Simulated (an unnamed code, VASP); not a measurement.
# Two plane-wave programs on TePdSe

```
Pd Se Te
1.0
     3.68401    0.00000    0.00000
    -1.84201    3.19045    0.00000
     0.00000    0.00000   23.62963
Pd Se Te
2 2 2
Cartesian
  0.0000 0.0000 6.1482
  0.0000 1.0635 12.3915
  0.0000 2.1270 7.5648
  0.0000 3.1904 10.9748
  0.0000 2.1270 4.5000
  0.0000 3.1904 14.0396
```

Alike in both runs: task single point; functional PBE; dispersion D3(BJ); k mesh 9 × 9 × 1; occupations gaussian, width 0.1 eV; no spin polarisation.

```csv
,VASP,unnamed code
version,VASP 6.6.1,unnamed code
potentials or method,"VASP PAW PBE potentials, release 64 (Pd, Se, Te)","scalar-relativistic, plane waves, PAW"
plane-wave cutoff (eV),520,420
valence electrons in the cell,44,100
```

```tsv
	VASP	unnamed code	unnamed code less VASP
gap on the k mesh at the Fermi level (eV)	none	none	-
rms of the force components (eV/Å)	0.137	0.140	+0.0033
work function, face that differs most (eV)	4.25	4.36	+0.111
```

A gap of «none» marks a metal or a gap that the smearing closes. The two sets of potentials don't hold the same shells in valence.

Spin-orbit coupling is left out, which matters for the levels of Te.

Cost of the runs:

- unnamed code: 35 s of wall time on 1 thread of an Intel Xeon Platinum 8259CL (Skylake/Cascade Lake), started by `dft run input.yaml --threads 1 --pin off --max-ram 3072MiB --backend cpu --events-out ev --progress --plain --runs-dir out`.

Each time is that of a single run on a host shared with other jobs, which can slow it. A run may also have computed things that aren't shown. The unnamed code was a development build.
